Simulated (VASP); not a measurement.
# GaN (P3m1) in VASP: further runs

Runs on GaN. Level: PBEsol. Tasks: relaxation of cell and atoms, single point.

Program: VASP 6.6.1. These are calculated values, not measurements. Logs are shortened: lines on timing, memory, paths and dates and some standing lists are left out, and cuts for length are marked.

## Step 1: The cell of the first run

Symmetry: P3m1, No. 156, trigonal system. The conventional cell has a = 3.183 Å, b = 3.183 Å, c = 15.557 Å, α = 90.00°, β = 90.00°, γ = 120.00°. Ga (site symmetry 3m) has 4 N at 1.94 to 1.95 Å within 2.6 Å. Ga (site symmetry 3m) has 4 N at 1.94 to 1.95 Å within 2.6 Å. Ga (site symmetry 3m) has 4 N at 1.94 to 1.95 Å within 2.6 Å. Ga (site symmetry 3m) has 4 N at 1.94 to 1.95 Å within 2.6 Å. Within 2.6 Å of Ga (site symmetry 3m) lie 4 N at 1.94 to 1.95 Å. Within 2.6 Å of Ga (site symmetry 3m) lie 4 N at 1.94 to 1.95 Å. N (site symmetry 3m) has 4 Ga at 1.94 to 1.95 Å within 2.6 Å. N (site symmetry 3m) has 4 Ga at 1.94 to 1.95 Å within 2.6 Å.

## Step 2: Relaxation of cell and atoms, PBEsol

INCAR

```
  ALGO = Normal
  EDIFF = 1E-6
  EDIFFG = -0.01
  ENCUT = 600
  GGA = PS
  IBRION = 2
  ISIF = 3
  ISMEAR = 0
  LASPH = True
  LCHARG = False
  LREAL = False
  LWAVE = False
  NELM = 100
  NSW = 65
  PREC = Accurate
  SIGMA = 0.02
```

KPOINTS

```
k-points
0
Gamma
  12 12 2
```

POSCAR

```
GaN
1.0
    3.1826870465      0.0000000000      0.0000000000
   -1.5913435232      2.7562878346      0.0000000000
    0.0000000000      0.0000000000     15.5573990321
Ga N
6 6
Direct
    0.0000000000      0.0000000000      0.0000000000
    0.3333333333      0.6666666667      0.1666666667
    0.6666666667      0.3333333333      0.3333333333
    0.3333333333      0.6666666667      0.5000000000
    0.0000000000      0.0000000000      0.6666666667
    0.3333333333      0.6666666667      0.8333333333
    0.0000000000      0.0000000000      0.1250000000
    0.3333333333      0.6666666667      0.2916666667
    0.6666666667      0.3333333333      0.4583333333
    0.3333333333      0.6666666667      0.6250000000
    0.0000000000      0.0000000000      0.7916666667
    0.3333333333      0.6666666667      0.9583333333
```

Potentials or basis: VASP PAW PBE potentials, release 64 (Ga_d, N).

Launch:

```
$ cat potpaw_PBE.64/Ga_d/POTCAR potpaw_PBE.64/N/POTCAR > POTCAR
$ mpirun -np 1 vasp_std > vasp.out
```

OUTCAR:

```text
EDIFF = 1E-6
   EDIFFG = -0.01
   ENCUT = 600
   GGA = PS
   IBRION = 2
   ISIF = 3
   ISMEAR = 0
   LASPH = True
   LREAL = False
   NELM = 100
   NSW = 65
   PREC = Accurate

 ion  position               nearest neighbor table
   1  0.000  0.000  0.000-   7 1.94  12 1.95  12 1.95  12 1.95
   2  0.333  0.667  0.167-   8 1.94   7 1.95   7 1.95   7 1.95
   3  0.667  0.333  0.333-   9 1.94   8 1.95   8 1.95   8 1.95
   4  0.333  0.667  0.500-  10 1.94   9 1.95   9 1.95   9 1.95
   5  0.000  0.000  0.667-  11 1.94  10 1.95  10 1.95  10 1.95
   6  0.333  0.667  0.833-  12 1.94  11 1.95  11 1.95  11 1.95
   7  0.000  0.000  0.125-   1 1.94   2 1.95   2 1.95   2 1.95
   8  0.333  0.667  0.292-   2 1.94   3 1.95   3 1.95   3 1.95
   9  0.667  0.333  0.458-   3 1.94   4 1.95   4 1.95   4 1.95
  10  0.333  0.667  0.625-   4 1.94   5 1.95   5 1.95   5 1.95
  11  0.000  0.000  0.792-   5 1.94   6 1.95   6 1.95   6 1.95
  12  0.333  0.667  0.958-   6 1.94   1 1.95   1 1.95   1 1.95

  LATTYP: Found a hexagonal cell.
 ALAT       =     3.1826870465
 C/A-ratio  =     4.8881334560

  Lattice vectors:

 A1 = (   3.1826870465,   0.0000000000,   0.0000000000)
 A2 = (  -1.5913435232,   2.7562878346,   0.0000000000)
 A3 = (   0.0000000000,   0.0000000000,  15.5573990321)

Analysis of symmetry for initial positions (statically):
=====================================================================
 Subroutine PRICEL returns:
 Original cell was already a primitive cell.

 Routine SETGRP: Setting up the symmetry group for a
 hexagonal supercell.

 Subroutine GETGRP returns: Found  6 space group operations
 (whereof  6 operations were pure point group operations)
 out of a pool of 24 trial point group operations.

The static configuration has the point symmetry C_3v.

Analysis of symmetry for dynamics (positions and initial velocities):
=====================================================================
 Subroutine PRICEL returns:
 Original cell was already a primitive cell.

 Routine SETGRP: Setting up the symmetry group for a
 hexagonal supercell.

 Subroutine GETGRP returns: Found  6 space group operations
 (whereof  6 operations were pure point group operations)
 out of a pool of 24 trial point group operations.

The dynamic configuration has the point symmetry C_3v.

 Subroutine INISYM returns: Found  6 space group operations
 (whereof  6 operations are pure point group operations),
 and found     1 'primitive' translations

[... 125 lines left out ...]
   NELECT =     108.0000    total number of electrons
   NUPDOWN=      -1.0000    fix difference up-down
   EMIN   =  10.00;   EMAX   =-10.00  energy-range for DOS
   EFERMI =   0.00;   METHOD = LEGACY
   ISMEAR =     0;   SIGMA  =   0.02  broadening in eV -4-tet -1-fermi 0-gaus
   EFERMI_NEDOS =   21; number of points for ismear=-14 and -15
   IALGO  =     38    algorithm
   IMIX   =      4    mixing-type and parameters
     AMIX     =   0.40;   BMIX     =  1.00
     AMIX_MAG =   1.60;   BMIX_MAG =  1.00
  volume/ion in A,a.u.               =      11.37        76.75
  Fermi-wavevector in a.u.,A,eV,Ry     =   1.514250  2.861518 31.197521  2.292953
  Thomas-Fermi vector in A             =   2.623933
   LORBIT       =      0    0 simple, 1 ext, 2 COOP (PROOUT), +10 PAW based schemes
   GGA     = PS    functional components
   LHFCALC =     F    Hartree Fock is set to
   AEXX    =    0.0000 exact exchange contribution
   IVDW    =     0    specifies the selected vdW correction
   LEPSILON=     F    determine dielectric tensor
   LRPA    =     F    only Hartree local field effects (RPA)
 conjugate gradient relaxation of ions
 non-spin polarized calculation
 Gauss-broadening in eV      SIGMA  =   0.02
  energy-cutoff  :      600.00
  volume of cell :      136.48
 maximum number of plane-waves:      4584
 NGX is ok and might be reduce to    28
   NGX = 13   NGY = 13   NGZ = 63

--------------------------------------- Ionic step        1  -------------------------------------------

 number of electron     107.9999974 magnetization

 Free energy of the ion-electron system (eV)
  ---------------------------------------------------
  ext. energy  EPLUGINS =         0.00000000
  ---------------------------------------------------
  free energy    TOTEN  =       -78.79390134 eV

  energy without entropy =      -78.79390134  energy(sigma->0) =      -78.79390134

------------------------ aborting loop because EDIFF is reached ----------------------------------------

  FORCE on cell =-STRESS in cart. coord.  units (eV):
  Direction    XX          YY          ZZ          XY          YZ          ZX
  --------------------------------------------------------------------------------------
  -------------------------------------------------------------------------------------
  Total       -0.5872399     -0.5872399      0.1760070     -0.0000000     -0.0000000      0.0000000
  in kB       -6.8939896     -6.8939896      2.0662601     -0.0000000     -0.0000000      0.0000000
  external PRESSURE =      -3.9072397 kB  Pullay stress =       0.0000000 kB
[... 171 lines left out ...]
--------------------------------------- Ionic step        5  -------------------------------------------

 number of electron     107.9999976 magnetization

 Free energy of the ion-electron system (eV)
  ---------------------------------------------------
  ext. energy  EPLUGINS =         0.00000000
  ---------------------------------------------------
  free energy    TOTEN  =       -78.79575685 eV

  energy without entropy =      -78.79575685  energy(sigma->0) =      -78.79575685

 E-fermi :   5.3427     XC(G=0): -11.9418

 val. band max:        5.2533880563   @ k =   0.0000   0.0000   0.0000
 cond. band min:       7.0954568521   @ k =   0.0000   0.0000   0.0000
 fundamental gap:      1.8420687958
 Fermi energy:         5.3426826592

 k-point     1 :       0.0000    0.0000    0.0000
  band No.  band energies     occupation
      1     -10.7750      2.00000
      2     -10.4754      2.00000
      3     -10.4639      2.00000
      4      -9.9667      2.00000
      5      -9.9568      2.00000
      6      -9.7979      2.00000
[... 1597 lines left out ...]
     63      12.6675      0.00000
     64      13.0092      0.00000

 [... further k-points ...]

------------------------ aborting loop because EDIFF is reached ----------------------------------------

  FORCE on cell =-STRESS in cart. coord.  units (eV):
  Direction    XX          YY          ZZ          XY          YZ          ZX
  --------------------------------------------------------------------------------------
  -------------------------------------------------------------------------------------
  Total        0.0241514      0.0241514     -0.0816949      0.0000000      0.0000000     -0.0000000
  in kB        0.2841168      0.2841168     -0.9610589      0.0000000      0.0000000     -0.0000000
  external PRESSURE =      -0.1309418 kB  Pullay stress =       0.0000000 kB
[... 27 lines left out ...]
  FREE ENERGIE OF THE ION-ELECTRON SYSTEM (eV)
  ---------------------------------------------------
  free  energy   TOTEN  =       -78.7957568465 eV

  energy  without entropy=      -78.7957568465  energy(sigma->0) =      -78.79575685

 reached required accuracy - stopping structural energy minimisation
```

It took 40 min on 1 thread of Intel Xeon 8259CL, shared host; peak memory 0.51 GiB.

What came out:

```yaml
Free_energy: -78.7958 eV
Relaxed_volume: 11.35 Å³/atom
Relaxed_cell: a = 3.179 Å, b = 3.179 Å, c = 15.560 Å, α = 90.00°, β = 90.00°, γ = 120.00°
Space_group_after_relaxing_to_0.1_Å: P3m1 (No. 156)
Energy_gained_by_relaxing: 0.2 meV/atom
Ionic_steps: 5
Pressure_after_relaxing: 0.0 GPa
Largest_force_after_relaxing: 0.006 eV/Å
Band_gap_on_the_k_mesh: 1.84 eV
```

Forces on the atoms (eV/Å):
```
Ga   0.000  0.000 -0.003
Ga   0.000  0.000 -0.001
Ga   0.000  0.000 -0.005
Ga   0.000  0.000  0.004
Ga   0.000  0.000  0.000
Ga   0.000  0.000  0.006
N    0.000  0.000 -0.004
N    0.000  0.000  0.000
N    0.000  0.000  0.000
N    0.000  0.000 -0.002
N    0.000  0.000  0.002
N    0.000  0.000  0.002
```

Stress tensor (GPa, compression positive):
```
 0.03  0.00  0.00
 0.00  0.03  0.00
 0.00  0.00 -0.10
```

Step by step:
| step | energy change (eV) | largest force (eV/Å) | pressure (GPa) | volume (Å³) |
| --- | --- | --- | --- | --- |
| 1 | 0.0000 | 0.1142 | -0.39 | 136.48 |
| 2 | -0.0007 | 0.0606 | 0.41 | 135.93 |
| 3 | -0.0018 | 0.0189 | 0.02 | 136.16 |
| 4 | -0.0018 | 0.0166 | 0.05 | 136.16 |
| 5 | -0.0019 | 0.0058 | -0.01 | 136.19 |

Final structure:
```
Ga N
1.0
     3.17908    0.00000    0.00000
    -1.58954    2.75316    0.00000
     0.00000    0.00000   15.56046
Ga N
6 6
Cartesian
  0.0000 0.0000 15.5584
  0.0000 1.8354 2.5893
  1.5895 0.9177 5.1858
  0.0000 1.8354 7.7762
  0.0000 0.0000 10.3724
  0.0000 1.8354 12.9648
  0.0000 0.0000 1.9479
  0.0000 1.8354 4.5402
  1.5895 0.9177 7.1352
  0.0000 1.8354 9.7270
  3.1791 0.0000 12.3215
  0.0000 1.8354 14.9143
```

Levels at points of the mesh, in eV from the valence-band top:
| k point | band 50 | band 51 | band 52 | band 53 | band 54 | band 55 | band 56 | band 57 | band 58 | band 59 |
| --- | --- | --- | --- | --- | --- | --- | --- | --- | --- | --- |
| (0.00, 0.00, 0.00) | -0.27 | -0.27 | -0.04 | 0.00 | 0.00 | 1.84 | 3.44 | 3.54 | 4.29 | 4.42 |
| (0.50, 0.00, 0.00) | -1.73 | -1.61 | -1.52 | -1.51 | -1.01 | 4.00 | 4.02 | 4.49 | 4.70 | 5.28 |
| (0.00, 0.00, 0.50) | -0.53 | -0.09 | -0.09 | -0.06 | -0.06 | 2.48 | 2.55 | 4.07 | 4.25 | 4.36 |
| (0.50, 0.00, 0.50) | -1.96 | -1.88 | -1.39 | -1.16 | -1.14 | 3.75 | 4.07 | 4.63 | 4.91 | 5.23 |

Caveat: the PAW data sets were made with another functional, which shifts forces and pressure a little.

## Step 3: Single point, PBEsol

INCAR

```
SYSTEM = GaN
PREC = Accurate ; ENCUT = 520
EDIFF = 1E-6 ; ISMEAR = 0
SIGMA = 0.02 ; LREAL = .False.
LASPH = .True. ; NELM = 80
ALGO = Normal ; ISIF = 2
LWAVE = .False. ; LCHARG = .False.
GGA = PS ; NBANDS = 76
```

KPOINTS

```
regular mesh
0
Gamma
  12 12 2
  0 0 0
```

POSCAR

```
GaN
1.0
    3.1816174298      0.0000000000      0.0000000000
   -1.5908087149      2.7553615193      0.0000000000
    0.0000000000      0.0000000000     18.1625560664
Ga N
7 7
Direct
    0.0000000000      0.0000000000     -0.0002889240
    0.3333333333      0.6666666667      0.1426470332
    0.6666666667      0.3333333333      0.2855768715
    0.0000000000      0.0000000000      0.4285966041
    0.6666666667      0.3333333333      0.5713933197
    0.0000000000      0.0000000000      0.7141954148
    0.6666666667      0.3333333333      0.8570019915
    0.0000000000      0.0000000000      0.1071616966
    0.3333333333      0.6666666667      0.2501009322
    0.6666666667      0.3333333333      0.3930200111
    0.0000000000      0.0000000000      0.5359482492
    0.6666666667      0.3333333333      0.6787419897
    0.0000000000      0.0000000000      0.8215431068
    0.6666666667      0.3333333333      0.9643617036
```

Potentials or basis: VASP PAW PBE potentials, release 64 (Ga_d, N).

Launch:

```
$ cat potpaw_PBE.64/Ga_d/POTCAR potpaw_PBE.64/N/POTCAR > POTCAR
$ mpirun -np 1 vasp_std > vasp.out
```

It took 14 min on 1 thread of Intel Xeon 8259CL, shared host; peak memory 0.46 GiB.

Results (log left out):

```
Free energy            : -91.9060 eV
Pressure               : -0.2 GPa
Band gap on the k mesh : 1.80 eV
```

Forces on the atoms (eV/Å):
```
Ga   0.000  0.000  0.001
Ga   0.000  0.000  0.000
Ga   0.000  0.000 -0.001
Ga   0.000  0.000 -0.002
Ga   0.000  0.000  0.000
Ga   0.000  0.000  0.000
Ga   0.000  0.000  0.000
N    0.000  0.000  0.001
N    0.000  0.000  0.001
N    0.000  0.000  0.000
N    0.000  0.000  0.000
N    0.000  0.000  0.000
N    0.000  0.000  0.000
N    0.000  0.000  0.001
```

Levels at points of the mesh, in eV from the valence-band top:
| k point | band 61 | band 62 | band 63 | band 64 | band 65 | band 66 |
| --- | --- | --- | --- | --- | --- | --- |
| (0.00, 0.00, 0.00) | -0.03 | 0.00 | 0.00 | 1.80 | 3.18 | 3.21 |
| (0.50, 0.00, 0.00) | -1.28 | -1.14 | -1.08 | 3.57 | 4.22 | 4.34 |
| (0.00, 0.00, 0.50) | -0.09 | -0.03 | -0.03 | 2.27 | 2.41 | 3.86 |
| (0.50, 0.00, 0.50) | -1.39 | -1.34 | -1.01 | 3.54 | 4.26 | 4.36 |

Caveat: the PAW data sets were made with another functional, which shifts forces and pressure a little.
